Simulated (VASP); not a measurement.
# AlOs (P6_3/mmc) in VASP: a series of runs

The runs below take AlOs through relaxation of shape and atoms at fixed volume, with PBEsol.

All numbers are computed with VASP 6.6.1; they aren't measurements. Logs are shortened: lines on timing, memory, paths and dates and some standing lists are left out, and cuts for length are marked.

### Step 1. The cell of the first run

It takes space group P6_3/mmc (No. 194, hexagonal). The conventional cell has a = 3.900 Å, b = 3.900 Å, c = 4.899 Å, α = 90.00°, β = 90.00°, γ = 120.00°. Os (site symmetry -3m) has 2 Os at 2.45 Å and 6 Al at 2.56 Å within 3.2 Å. Within 3.4 Å of Al (site symmetry -6m2) lie 6 Os at 2.56 Å and 6 Al at 3.33 Å.

### Step 2. Relaxation of shape and atoms at fixed volume, PBEsol (16.13 Å³/atom)

INCAR reads:

```
PREC = Accurate
ENCUT = 600
EDIFF = 1E-6
ISMEAR = 0
SIGMA = 0.05
LREAL = False
LASPH = True
NELM = 100
ALGO = Normal
ISIF = 4
LWAVE = False
LCHARG = False
GGA = PS
IBRION = 2
NSW = 60
EDIFFG = -0.01
```

KPOINTS reads:

```
Automatic mesh
0
Gamma
  10 10 6
```

POSCAR reads:

```
AlOs
1.0
    3.9000038453      0.0000000000      0.0000000000
   -1.9500019226      3.3775024049      0.0000000000
    0.0000000000      0.0000000000      4.8989714322
Os Al
2 2
Direct
    0.0000000000      0.0000000000      0.0000000000
    0.0000000000      0.0000000000      0.5000000000
    0.3333333333      0.6666666667      0.2500000000
    0.6666666667      0.3333333333      0.7500000000
```

Potentials or basis: VASP PAW PBE potentials, release 64 (Os, Al).

The run is started by

```bash
$ cat potpaw_PBE.64/Os/POTCAR potpaw_PBE.64/Al/POTCAR > POTCAR
$ mpirun -np 1 vasp_std > vasp.out
```

OUTCAR:

```text
PREC = Accurate
   ENCUT = 600
   EDIFF = 1E-6
   ISMEAR = 0
   LREAL = False
   LASPH = True
   NELM = 100
   ISIF = 4
   GGA = PS
   IBRION = 2
   NSW = 60
   EDIFFG = -0.01

 ion  position               nearest neighbor table
   1  0.000  0.000  0.000-   2 2.45   2 2.45   4 2.56   3 2.56   3 2.56   4 2.56   4 2.56   3 2.56

   2  0.000  0.000  0.500-   1 2.45   1 2.45   4 2.56   3 2.56   3 2.56   4 2.56   4 2.56   3 2.56

   3  0.333  0.667  0.250-   1 2.56   2 2.56   1 2.56   2 2.56   1 2.56   2 2.56   4 3.33   4 3.33
                             4 3.33   4 3.33   4 3.33   4 3.33
   4  0.667  0.333  0.750-   1 2.56   2 2.56   1 2.56   2 2.56   1 2.56   2 2.56   3 3.33   3 3.33
                             3 3.33   3 3.33   3 3.33   3 3.33

  LATTYP: Found a hexagonal cell.
 ALAT       =     3.9000038453
 C/A-ratio  =     1.2561452825

  Lattice vectors:

 A1 = (   3.9000038453,   0.0000000000,   0.0000000000)
 A2 = (  -1.9500019226,   3.3775024049,   0.0000000000)
 A3 = (   0.0000000000,   0.0000000000,   4.8989714322)

Analysis of symmetry for initial positions (statically):
=====================================================================
 Subroutine PRICEL returns:
 Original cell was already a primitive cell.

 Routine SETGRP: Setting up the symmetry group for a
 hexagonal supercell.

 Subroutine GETGRP returns: Found 24 space group operations
 (whereof 12 operations were pure point group operations)
 out of a pool of 24 trial point group operations.

The static configuration has the point symmetry D_3d.
 The point group associated with its full space group is D_6h.

Analysis of symmetry for dynamics (positions and initial velocities):
=====================================================================
 Subroutine PRICEL returns:
 Original cell was already a primitive cell.

 Routine SETGRP: Setting up the symmetry group for a
 hexagonal supercell.

 Subroutine GETGRP returns: Found 24 space group operations
 (whereof 12 operations were pure point group operations)
 out of a pool of 24 trial point group operations.

The dynamic configuration has the point symmetry D_3d.
 The point group associated with its full space group is D_6h.

 Subroutine INISYM returns: Found 24 space group operations
 (whereof 12 operations are pure point group operations),
 and found     1 'primitive' translations

----------------------------------------------------------------------------------------

                                     Primitive cell

  volume of cell :      64.5306

  direct lattice vectors                    reciprocal lattice vectors
     3.900003845  0.000000000  0.000000000     0.256410004  0.148038385  0.000000000
    -1.950001923  3.377502405  0.000000000     0.000000000  0.296076769  0.000000000
     0.000000000  0.000000000  4.898971432     0.000000000  0.000000000  0.204124481

  length of vectors
     3.900003845  3.900003845  4.898971432     0.296076769  0.296076769  0.204124481

  position of ions in fractional coordinates (direct lattice)
     0.000000000  0.000000000  0.000000000
     0.000000000  0.000000000  0.500000000
     0.333333333  0.666666667  0.250000000
     0.666666667  0.333333333  0.750000000

  ion indices of the primitive-cell ions
   primitive index   ion index
                 1           1
                 2           2
                 3           3
                 4           4

----------------------------------------------------------------------------------------

 KPOINTS: Automatic mesh

Automatic generation of k-mesh.
 Grid dimensions read from file:
 generate k-points for:   10   10    6

 Generating k-lattice:

  Cartesian coordinates                     Fractional coordinates (reciprocal lattice)
     0.025641000  0.014803838  0.000000000     0.100000000  0.000000000  0.000000000
     0.000000000  0.029607677  0.000000000     0.000000000  0.100000000  0.000000000
     0.000000000  0.000000000  0.034020747     0.000000000  0.000000000  0.166666667

  Length of vectors
     0.029607677  0.029607677  0.034020747

  Shift w.r.t. Gamma in fractional coordinates (k-lattice)
     0.000000000  0.000000000  0.000000000

 Subroutine IBZKPT returns following result:
 ===========================================

 Found     56 irreducible k-points:

 Following reciprocal coordinates:
            Coordinates               Weight
  0.000000  0.000000  0.000000      1.000000
  0.100000  0.000000  0.000000      6.000000
  0.200000  0.000000  0.000000      6.000000
  0.300000  0.000000  0.000000      6.000000
  0.400000  0.000000  0.000000      6.000000
  0.500000  0.000000  0.000000      3.000000
[... 16 lines left out ...]
  0.300000  0.100000  0.166667     24.000000
  0.400000  0.100000  0.166667     24.000000
 [... further k-points ...]
   k-points           NKPTS =     56   k-points in BZ     NKDIM =     56   number of bands    NBANDS=     15
   number of dos      NEDOS =    301   number of ions     NIONS =      4
   total plane-waves  NPLWV =  40960
   dimension x,y,z NGX =    32 NGY =   32 NGZ =   40
   dimension x,y,z NGXF=    64 NGYF=   64 NGZF=   80
   ions per type =               2   2
   NGX,Y,Z   is equivalent  to a cutoff of  13.64, 13.64, 13.57 a.u.
   NGXF,Y,Z  is equivalent  to a cutoff of  27.28, 27.28, 27.15 a.u.
 SYSTEM =  unknown system
   PREC   = accura    normal or accurate (medium, high low for compatibility)
   ISTART =      0    job   : 0-new  1-cont  2-samecut
   ICHARG =      2    charge: 1-file 2-atom 10-const
   ISPIN  =      1    spin polarized calculation?
   LNONCOLLINEAR =      F non collinear calculations
   LSORBIT =      F    spin-orbit coupling
   LASPH  =      T    aspherical Exc in radial PAW
   ENCUT  =  600.0 eV  44.10 Ry    6.64 a.u.   7.79  7.79  9.78*2*pi/ulx,y,z
   NELM   =    100;   NELMIN=  2; NELMDL= -5     # of ELM steps
   EDIFF  = 0.1E-05   stopping-criterion for ELM
   LREAL  =      F    real-space projection
   EDIFFG = -.1E-01   stopping-criterion for IOM
   NSW    =     60    number of steps for IOM
   IBRION =      2    ionic relax: 0-MD 1-quasi-New 2-CG
   NFREE  =      1    steps in history (QN), initial steepest desc. (CG)
   ISIF   =      4    stress and relaxation
   ISYM   =      2    0-nonsym 1-usesym 2-fastsym
   POTIM  = 0.5000    time-step for ionic-motion
   TEBEG  =    0.0;   TEEND  =   0.0 temperature during run
   PSTRESS=    0.0 pullay stress
   NELECT =      22.0000    total number of electrons
   NUPDOWN=      -1.0000    fix difference up-down
   EMIN   =  10.00;   EMAX   =-10.00  energy-range for DOS
   EFERMI =   0.00;   METHOD = LEGACY
   ISMEAR =     0;   SIGMA  =   0.05  broadening in eV -4-tet -1-fermi 0-gaus
   EFERMI_NEDOS =   21; number of points for ismear=-14 and -15
   IALGO  =     38    algorithm
   IMIX   =      4    mixing-type and parameters
     AMIX     =   0.40;   BMIX     =  1.00
     AMIX_MAG =   1.60;   BMIX_MAG =  1.00
  volume/ion in A,a.u.               =      16.13       108.87
  Fermi-wavevector in a.u.,A,eV,Ry     =   1.143652  2.161189 17.795599  1.307940
  Thomas-Fermi vector in A             =   2.280346
   LORBIT       =      0    0 simple, 1 ext, 2 COOP (PROOUT), +10 PAW based schemes
   GGA     = PS    functional components
   LHFCALC =     F    Hartree Fock is set to
   AEXX    =    0.0000 exact exchange contribution
   IVDW    =     0    specifies the selected vdW correction
   LEPSILON=     F    determine dielectric tensor
   LRPA    =     F    only Hartree local field effects (RPA)
 conjugate gradient relaxation of ions
 non-spin polarized calculation
 Gauss-broadening in eV      SIGMA  =   0.05
  energy-cutoff  :      600.00
  volume of cell :       64.53
 maximum number of plane-waves:      2197
 NGX is ok and might be reduce to    32
   NGX = 15   NGY = 15   NGZ = 19

--------------------------------------- Ionic step        1  -------------------------------------------

 number of electron      21.9999998 magnetization

 Free energy of the ion-electron system (eV)
  ---------------------------------------------------
  ext. energy  EPLUGINS =         0.00000000
  ---------------------------------------------------
  free energy    TOTEN  =       -31.44296166 eV

  energy without entropy =      -31.43851831  energy(sigma->0) =      -31.44073999

------------------------ aborting loop because EDIFF is reached ----------------------------------------

  FORCE on cell =-STRESS in cart. coord.  units (eV):
  Direction    XX          YY          ZZ          XY          YZ          ZX
  --------------------------------------------------------------------------------------
  -------------------------------------------------------------------------------------
  Total        2.8283477      2.8283477      3.6830529      0.0000000     -0.0000000      0.0000000
  in kB       70.2227402     70.2227402     91.4435184      0.0000000     -0.0000000      0.0000000
  external PRESSURE =      77.2963329 kB  Pullay stress =       0.0000000 kB
[... 61 lines left out ...]
  energy  without entropy=      -31.4423996852  energy(sigma->0) =      -31.44385916

--------------------------------------- Ionic step        3  -------------------------------------------

 number of electron      21.9999999 magnetization

 Free energy of the ion-electron system (eV)
  ---------------------------------------------------
  ext. energy  EPLUGINS =         0.00000000
  ---------------------------------------------------
  free energy    TOTEN  =       -31.44545772 eV

  energy without entropy =      -31.44231286  energy(sigma->0) =      -31.44388529

 E-fermi :   6.8080     XC(G=0): -11.6487

 val. band max:        6.8001921745   @ k =   0.5000   0.0000   0.1667
 cond. band min:       6.8206971278   @ k =   0.5000   0.0000   0.5000
 fundamental gap:      0.0205049533
 Fermi energy:         6.8080449167

 k-point     1 :       0.0000    0.0000    0.0000
  band No.  band energies     occupation
      1      -2.8835      2.00000
      2       1.6541      2.00000
      3       2.3130      2.00000
      4       2.4558      2.00000
      5       2.4558      2.00000
      6       3.8031      2.00000
      7       3.8031      2.00000
      8       4.2301      2.00000
      9       5.5034      2.00000
     10       5.5034      2.00000
     11       8.6313      0.00000
     12       8.6313      0.00000
     13      10.7208      0.00000
     14      10.7208      0.00000
     15      12.0353      0.00000
[... 397 lines left out ...]
 k-point    24 :       0.4000    0.1000    0.1667
  band No.  band energies     occupation
      1      -0.2320      2.00000
      2       1.0889      2.00000
      3       1.5564      2.00000
      4       2.3740      2.00000
      5       2.4811      2.00000
      6       3.8662      2.00000
      7       5.2071      2.00000
      8       5.6490      2.00000
      9       5.8593      2.00000
     10       6.5605      2.00000
     11       6.9740      0.00000
     12       7.5611      0.00000
     13       7.9436      0.00000
     14       8.1390      0.00000
     15       9.0893      0.00000

 [... further k-points ...]

------------------------ aborting loop because EDIFF is reached ----------------------------------------

  FORCE on cell =-STRESS in cart. coord.  units (eV):
  Direction    XX          YY          ZZ          XY          YZ          ZX
  --------------------------------------------------------------------------------------
  -------------------------------------------------------------------------------------
  Total        2.8797841      2.8797841      2.8834553      0.0000000      0.0000000      0.0000000
  in kB       71.4998127     71.4998127     71.5909619      0.0000000      0.0000000      0.0000000
  external PRESSURE =      71.5301958 kB  Pullay stress =       0.0000000 kB
[... 19 lines left out ...]
  FREE ENERGIE OF THE ION-ELECTRON SYSTEM (eV)
  ---------------------------------------------------
  free  energy   TOTEN  =       -31.4454577189 eV

  energy  without entropy=      -31.4423128643  energy(sigma->0) =      -31.44388529

 reached required accuracy - stopping structural energy minimisation
```

Run time: 39 s. Hardware: 1 thread of Intel Xeon 6975P-C (Granite Rapids), shared host; peak memory 0.24 GiB.

What came out:

| Quantity | Value |
| --- | --- |
| Free energy | -31.4455 eV |
| Energy gained by relaxing | 0.6 meV/atom |
| Ionic steps | 3 |
| Pressure after relaxing | 7.2 GPa |
| Band gap on the k mesh | zero (bands 11 and 12 overlap by 3.55 eV) |

Step by step:
```
step  energy change (eV)  largest force (eV/Å)  pressure (GPa)  volume (Å³)
   1              0.0000                0.0000            7.73        64.53
   2             -0.0024                0.0000            7.04        64.53
   3             -0.0025                0.0000            7.15        64.53
```

Final structure:
```
Os Al
1.0
     3.88909    0.00000    0.00000
    -1.94454    3.36805    0.00000
     0.00000    0.00000    4.92651
Os Al
2 2
Direct
  0.00000 0.00000 0.00000
  0.00000 0.00000 0.50000
  0.33333 0.66667 0.25000
  0.66667 0.33333 0.75000
```

Levels at points of the mesh, in eV from the Fermi level:
| k point | band 8 | band 9 | band 10 | band 11 | band 12 | band 13 | band 14 | band 15 |
| --- | --- | --- | --- | --- | --- | --- | --- | --- |
| (0.00, 0.00, 0.00) | -2.58 | -1.30 | -1.30 | 1.82 | 1.82 | 3.91 | 3.91 | 5.23 |
| (0.50, 0.00, 0.00) | -1.17 | -0.08 | 0.33 | 0.34 | 0.60 | 0.75 | 1.57 | 1.76 |
| (0.00, 0.00, 0.50) | -2.34 | -1.73 | -1.73 | -1.73 | -1.73 | 5.30 | 5.30 | 7.92 |
| (0.50, 0.00, 0.50) | -2.31 | -0.71 | -0.71 | -0.57 | -0.57 | 0.01 | 0.01 | 4.19 |

Caveat: the PAW data sets were made with another functional, which shifts forces and pressure a little; spin-orbit coupling is left out, which moves the levels of the heavy elements.

### Step 3. Relaxation of shape and atoms at fixed volume, PBEsol (16.47 Å³/atom)

This run uses another cell than the first one, of 16.47 Å³/atom.

INCAR reads:

```
SYSTEM = AlOs
ALGO = Normal
EDIFF = 1E-7
EDIFFG = -0.01
ENCUT = 600
GGA = PS
IBRION = 2
ISIF = 4
ISMEAR = 0
LASPH = .TRUE.
LCHARG = .FALSE.
LREAL = .FALSE.
LWAVE = .FALSE.
NELM = 80
NSW = 60
PREC = Accurate
SIGMA = 0.05
```

KPOINTS reads:

```
k-points
0
G
  10 10 6
  0 0 0
```

POSCAR reads:

```
AlOs
1.0
    3.9406147541      0.0000000000      0.0000000000
   -1.9703073770      3.4126724836      0.0000000000
    0.0000000000      0.0000000000      4.8984858960
Os Al
2 2
Direct
    0.0000000000      0.0000000000      0.0000000000
    0.0000000000      0.0000000000      0.5000000000
    0.3333333333      0.6666666667      0.2500000000
    0.6666666667      0.3333333333      0.7500000000
```

Potentials or basis: VASP PAW PBE potentials, release 64 (Os, Al).

The run is started by

```bash
$ cat potpaw_PBE.64/Os/POTCAR potpaw_PBE.64/Al/POTCAR > POTCAR
$ mpirun -np 1 vasp_std > vasp.out
```

It took 57 s on 1 thread of Intel Xeon 6975P-C (Granite Rapids), shared host; peak memory 0.24 GiB.

The run converged. Its results:

```
Free energy               : -31.4898 eV
Energy gained by relaxing : 0.8 meV/atom
Ionic steps               : 3
Pressure after relaxing   : 3.5 GPa
Band gap on the k mesh    : zero (bands 11 and 12 overlap by 3.52 eV)
```

The path:
```csv
step,energy change (eV),largest force (eV/Å),pressure (GPa),volume (Å³)
1,0.0000,0.0000,4.13,65.87
2,-0.0030,0.0000,3.52,65.87
3,-0.0030,0.0000,3.46,65.87
```

Final structure:
```yaml
crystal:
  lattice:
    - [3.92639, 0.00000, 0.00000]
    - [-1.96319, 3.40035, 0.00000]
    - [0.00000, 0.00000, 4.93405]
  atoms:
    - { symbol: Os, position: [0.00000, 0.00000, 0.00000] }
    - { symbol: Os, position: [0.00000, 0.00000, 0.50000] }
    - { symbol: Al, position: [0.33333, 0.66667, 0.25000] }
    - { symbol: Al, position: [0.66667, 0.33333, 0.75000] }
```

Levels at points of the mesh, in eV from the Fermi level:
| k point | band 9 | band 10 | band 11 | band 12 | band 13 | band 14 |
| --- | --- | --- | --- | --- | --- | --- |
| (0.00, 0.00, 0.00) | -1.24 | -1.24 | 1.83 | 1.83 | 3.78 | 3.78 |
| (0.50, 0.00, 0.00) | -0.08 | 0.31 | 0.38 | 0.54 | 0.77 | 1.59 |
| (0.00, 0.00, 0.50) | -1.69 | -1.69 | -1.69 | -1.69 | 5.19 | 5.19 |
| (0.50, 0.00, 0.50) | -0.73 | -0.73 | -0.57 | -0.57 | 0.03 | 0.03 |

Caveat: the PAW data sets were made with another functional, which shifts forces and pressure a little; spin-orbit coupling is left out, which moves the levels of the heavy elements.

(Continued in part 2 of 2.)

The gap in the log of VASP goes by the Fermi energy; the results here count the filled bands.